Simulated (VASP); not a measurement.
A 63-atom supercell of Si (diamond) holds P on the Si site with a neighbouring Si vacancy in charge state +1. Its atoms are relaxed with PBE for two spin states, and the energies compared are HSE06 single points at these geometries: one without spin polarisation (0 μB), one with the total moment held at 2 μB. The numbers are results of HSE06 screened hybrid, VASP's PBE PAW potentials (set 64) (plane waves; VASP), not measurements. Numerical set-up: PREC = Normal, LREAL = Auto, ISYM = 0, NELECT = 252.0, EDIFF = 1E-5, 400 eV cut-off, 1×1×1 Γ-centred mesh, Gaussian smearing of 0.050 eV, potentials Si P.

The cell is charged, with a uniform compensating background. The supercell is sampled at Γ alone, which is coarse: total energies, pressure and levels can be off, energies of defects by several tenths of an eV.

Question: Which spin state lies lower, and by how much?

Answer: The state with 0 μB lies lower, by 0.38 eV.

The cell is a supercell with a defect, built from Si (diamond). The cell's shape comes from a PBE relaxation.
